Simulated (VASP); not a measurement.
# H2CSO2 in VASP: notebook, part 2 of 2

VASP 6.6.1. The steps go on from the part before.

### 4 Single point, PBE+D3(BJ)

INCAR reads:

```
  ALGO = Normal
  EDIFF = 1E-6
  ENCUT = 520
  GGA = PE
  GGA_COMPAT = False
  ISIF = 2
  ISMEAR = -1
  IVDW = 12
  LASPH = True
  LCHARG = True
  LELF = True
  LREAL = Auto
  LVHAR = True
  LWAVE = False
  NBANDS = 96
  NELM = 120
  PREC = Accurate
  SIGMA = 0.05
```

KPOINTS reads:

```
k-points
0
Gamma
  1 1 1
```

POSCAR reads:

```
H2CSO2
1.0
    8.2031320000      0.0000000000      0.0000000000
    0.0000000000      8.2031320000      0.0000000000
    0.0000000000      0.0000000000      8.2031320000
C H S O
6 12 6 12
Direct
    0.4107211733      0.5992589172      0.2719692917
    0.4245451615      0.7475071717      0.2063845858
    0.9090552243     -0.0131535126      0.1283046524
    0.8543809852     -0.0335115905     -0.0235275990
    0.6459849726      0.3116248769      0.4948597682
    0.5972352999      0.1677895711      0.5586159043
    0.4685161716      0.4917633899      0.2161979107
    0.3498297967      0.5744147479      0.3908385236
    0.4921900562      0.7906492301      0.0956951564
    0.3785627246      0.8485905140      0.2703601502
    1.0419434918     -0.0154453202      0.1490772061
    0.8292564352     -0.0277698811      0.2257674264
    0.9401896739     -0.0468113886     -0.1292189374
    0.7222972884     -0.0441416766     -0.0397165375
    0.7445692694      0.3291913381      0.4156948834
    0.5748657952      0.4168895490      0.5250189806
    0.6759125661      0.0647069924      0.5451698205
    0.5160833691      0.1656928110      0.6604916269
    0.1819792733      0.3255707698      0.8242339633
   -0.1179305660      0.6711217130      0.5095980413
    0.3918015704      0.8185166349      0.7178721493
    0.2486123593      0.1648760498      0.4425017176
    0.0733500326      0.6657944795      0.0874665920
    0.7296237583      0.3831951016      0.9517340450
    0.3436004687      0.3949345201      0.7920511336
    0.1711785206      0.1533804405      0.8046195039
   -0.1307427456      0.8427390904      0.5632482813
    0.0387778717      0.5922615898      0.5366608754
    0.4722220732      0.9521485208      0.8064602642
    0.4871432034      0.7154340562      0.6001000593
    0.2067381093      0.2376165591      0.2890968962
    0.2487220735     -0.0137630359      0.4473291421
    0.1188570414      0.6649411469     -0.0855770698
   -0.0228083615      0.5218616499      0.1360577887
    0.6284550828      0.3181467761      1.0842444081
    0.6752786619      0.5350273530      0.8735200165
```

Potentials or basis: VASP PAW PBE potentials, release 64 (C, H, S, O).

Launch:

```sh
$ cat potpaw_PBE.64/C/POTCAR potpaw_PBE.64/H/POTCAR potpaw_PBE.64/S/POTCAR potpaw_PBE.64/O/POTCAR > POTCAR
$ mpirun -np 1 vasp_gam > vasp.out
```

OUTCAR:

```text
EDIFF = 1E-6
   ENCUT = 520
   GGA = PE
   ISIF = 2
   ISMEAR = -1
   IVDW = 12
   LASPH = True
   LREAL = Auto
   NELM = 120
   PREC = Accurate
 IVDW          = 12

 ion  position               nearest neighbor table
   1  0.411  0.599  0.272-   7 1.10   8 1.11   2 1.33
   2  0.425  0.748  0.206-  10 1.05   9 1.12   1 1.33
   3  0.909  0.987  0.128-  12 1.04  11 1.10   4 1.33
   4  0.854  0.966  0.976-  14 1.10  13 1.12   3 1.33
   5  0.646  0.312  0.495-  15 1.05  16 1.07   6 1.35
   6  0.597  0.168  0.559-  18 1.07  17 1.07   5 1.35
   7  0.469  0.492  0.216-   1 1.10
   8  0.350  0.574  0.391-   1 1.11
   9  0.492  0.791  0.096-   2 1.12
  10  0.379  0.849  0.270-   2 1.05
  11  0.042  0.985  0.149-   3 1.10
  12  0.829  0.972  0.226-   3 1.04
  13  0.940  0.953  0.871-   4 1.12
  14  0.722  0.956  0.960-   4 1.10
  15  0.745  0.329  0.416-   5 1.05
  16  0.575  0.417  0.525-   5 1.07
  17  0.676  0.065  0.545-   6 1.07
[... 5 lines left out ...]
  23  0.073  0.666  0.087-  33 1.47  34 1.47
  24  0.730  0.383  0.952-  35 1.47  36 1.47
  25  0.344  0.395  0.792-  19 1.47
  26  0.171  0.153  0.805-  19 1.42
  27  0.869  0.843  0.563-  20 1.48
  28  0.039  0.592  0.537-  20 1.46
  29  0.472  0.952  0.806-  21 1.47
  30  0.487  0.715  0.600-  21 1.50
  31  0.207  0.238  0.289-  22 1.43
  32  0.249  0.986  0.447-  22 1.47
  33  0.119  0.665  0.914-  23 1.47
  34  0.977  0.522  0.136-  23 1.47
  35  0.628  0.318  0.084-  24 1.47
  36  0.675  0.535  0.874-  24 1.47

  LATTYP: Found a simple cubic cell.
 ALAT       =     8.2031320000

  Lattice vectors:

 A1 = (   8.2031320000,   0.0000000000,   0.0000000000)
 A2 = (   0.0000000000,   8.2031320000,   0.0000000000)
 A3 = (   0.0000000000,   0.0000000000,   8.2031320000)

Analysis of symmetry for initial positions (statically):
=====================================================================
 Subroutine PRICEL returns:
 Original cell was already a primitive cell.

[... 188 lines left out ...]
  Thomas-Fermi vector in A             =   2.180864
   LORBIT       =      0    0 simple, 1 ext, 2 COOP (PROOUT), +10 PAW based schemes
   GGA     = PE    functional components
   LHFCALC =     F    Hartree Fock is set to
   AEXX    =    0.0000 exact exchange contribution
   IVDW    =    12    specifies the selected vdW correction
   LEPSILON=     F    determine dielectric tensor
   LRPA    =     F    only Hartree local field effects (RPA)
 non-spin polarized calculation
  energy-cutoff  :      520.00
  volume of cell :      552.00
 maximum number of plane-waves:      7398
 NGX is ok and might be reduce to    64
   NGX = 31   NGY = 31   NGZ = 31

 number of electron     144.0000002 magnetization

 Free energy of the ion-electron system (eV)
  ---------------------------------------------------
  ext. energy  EPLUGINS =         0.00000000
  ---------------------------------------------------
  free energy    TOTEN  =      -197.63363985 eV

  energy without entropy =     -197.63363984  energy(sigma->0) =     -197.63363985

 E-fermi :  -0.8383     XC(G=0):  -7.2124

 val. band max:       -1.8695911404   @ k =   0.0000   0.0000   0.0000
 cond. band min:       0.1937567430   @ k =   0.0000   0.0000   0.0000
 fundamental gap:      2.0633478834
 Fermi energy:        -0.8382868532

 k-point     1 :       0.0000    0.0000    0.0000
  band No.  band energies     occupation
      1     -24.0894      2.00000
      2     -23.9628      2.00000
      3     -23.7000      2.00000
      4     -23.5610      2.00000
      5     -23.4000      2.00000
      6     -23.0103      2.00000
[... 76 lines left out ...]
     83       4.3158      0.00000
     84       4.6047      0.00000
 [bands above 84 left out]

------------------------ aborting loop because EDIFF is reached ----------------------------------------

 Edisp (eV)   -2.53078

 E8    (eV) :    -0.6962

  FORCE on cell =-STRESS in cart. coord.  units (eV):
  Direction    XX          YY          ZZ          XY          YZ          ZX
  --------------------------------------------------------------------------------------
  -------------------------------------------------------------------------------------
  Total      -2.04267    -0.19498    -0.34147    -1.69726     0.20543     0.70003
  in kB      -5.92885    -0.56594    -0.99112    -4.92628     0.59627     2.03183
  external pressure =       -2.50 kB  Pullay stress =        0.00 kB

 VOLUME and BASIS-vectors are now :
 -----------------------------------------------------------------------------
  energy-cutoff  :      520.00
  volume of cell :      552.00
      direct lattice vectors                 reciprocal lattice vectors
     8.203132000  0.000000000  0.000000000     0.121904658  0.000000000  0.000000000
     0.000000000  8.203132000  0.000000000     0.000000000  0.121904658  0.000000000
     0.000000000  0.000000000  8.203132000     0.000000000  0.000000000  0.121904658

 POSITION                                       TOTAL-FORCE (eV/Angst)
 -----------------------------------------------------------------------------------
      3.36920      4.91580      2.23100         0.245880     -0.946360      0.008439
      3.48260      6.13190      1.69300         0.890586      0.135501     -0.815229
      7.45710      8.09523      1.05250         1.925893     -0.743168     -1.488660
      7.00860      7.92823      8.01013         0.113400     -0.166676     -0.617751
      5.29910      2.55630      4.05940        -1.770051     -0.893205      1.114822
      4.89920      1.37640      4.58240         1.660149      1.368131     -0.168633
[... 28 lines left out ...]
      5.15530      2.60980      0.69107         0.607557      0.309944     -0.682178
      5.53940      4.38890      7.16560         0.440302     -0.696374      0.497008
 -----------------------------------------------------------------------------------
    total drift:                               -0.025656      0.008194     -0.025955

  FREE ENERGIE OF THE ION-ELECTRON SYSTEM (eV)
  ---------------------------------------------------
  free  energy   TOTEN  =      -200.1644172529 eV

  energy  without entropy=     -200.1644172480  energy(sigma->0) =     -200.16441725
```

OSZICAR:

```text
N       E                     dE             d eps       ncg     rms          rms(c)
DAV:   1     0.123266292093E+04    0.12327E+04   -0.77646E+04   200   0.138E+03
DAV:   2    -0.916940515964E+02   -0.13244E+04   -0.12583E+04   240   0.317E+02
DAV:   3    -0.222794638023E+03   -0.13110E+03   -0.12951E+03   224   0.108E+02
[... 11 lines left out ...]
DAV:  15    -0.197633643333E+03    0.31290E-04   -0.17686E-04   240   0.544E-02    0.364E-02
DAV:  16    -0.197633643781E+03   -0.44769E-06   -0.32524E-05   224   0.200E-02    0.319E-02
DAV:  17    -0.197633642594E+03    0.11872E-05   -0.18418E-06   152   0.533E-03    0.249E-02
DAV:  18    -0.197633640343E+03    0.22508E-05   -0.15557E-05   216   0.166E-02    0.153E-02
DAV:  19    -0.197633639850E+03    0.49300E-06   -0.42857E-06   216   0.770E-03
   1 F= -.20016442E+03 E0= -.20016442E+03  d E =-.484530E-08
```

It took 2.2 min on 1 thread of Intel Xeon (Emerald Rapids), shared host; peak memory 0.58 GiB.

Results:

| Item | Value |
| --- | --- |
| Free energy | -200.1644 eV |
| Pressure | -0.2 GPa |
| Largest force | 2.610 eV/Å |
| Band gap on the k mesh | 2.06 eV |
| Dispersion energy per atom | -0.070 eV |

Forces in eV/Å, atoms in the order of the input:
```
C    0.246 -0.946  0.008
C    0.891  0.136 -0.815
C    1.926 -0.743 -1.489
C    0.113 -0.167 -0.618
C   -1.770 -0.893  1.115
C    1.660  1.368 -0.169
H   -0.267  0.234 -0.006
H    0.185  0.453 -0.756
H   -0.341 -1.062  0.477
H   -0.758  1.047  0.759
H   -0.454  0.449  0.270
H   -1.089  0.297  1.699
H   -0.842  0.298  0.617
H    0.210 -0.009 -0.466
H    1.187 -0.071 -1.138
H   -0.223  0.790  0.148
H    0.066 -0.923 -0.327
H   -0.784 -0.003  0.206
S    1.303  1.652  0.063
S    0.255  1.456  0.694
S    1.100 -0.890 -1.055
S    0.166 -0.845  0.491
S   -0.125 -0.784 -0.665
S   -0.942  0.345  0.057
O   -0.867 -0.038  0.183
O   -0.538 -1.666 -0.107
O    0.058 -1.349 -0.528
O   -0.246 -0.109 -0.069
O   -0.141 -1.115 -0.397
O   -0.914  1.648  1.807
O   -0.126  0.486 -0.839
O   -0.101  0.516  0.151
O   -0.083  0.321  0.691
O    0.199  0.504  0.191
O    0.608  0.310 -0.682
O    0.440 -0.696  0.497
```

Caveat: the k points lie up to 0.77 Å⁻¹ apart; the atoms stand as in a frame of molecular dynamics.

### 5 Overview

```tsv
cell	gap on the mesh (eV)	pressure (GPa)	largest force (eV/Å)
as given, atomic positions A	1.93	0.2	2.81
as given, atomic positions B	1.83	0.1	3.58
as given, atomic positions C	2.06	-0.2	2.61
```

Alike in all rows: task single point; level PBE+D3(BJ); potentials or basis VASP PAW PBE potentials, release 64 (C, H, S, O); no spin polarisation; k mesh 1 × 1 × 1; cutoff (eV) 520; smearing fermi-dirac 0.05 eV.

Caveats: all runs use coarse meshes; the atoms stand as in a frame of molecular dynamics (at least some runs).

Absolute energies hang on the potentials; compare differences alone.
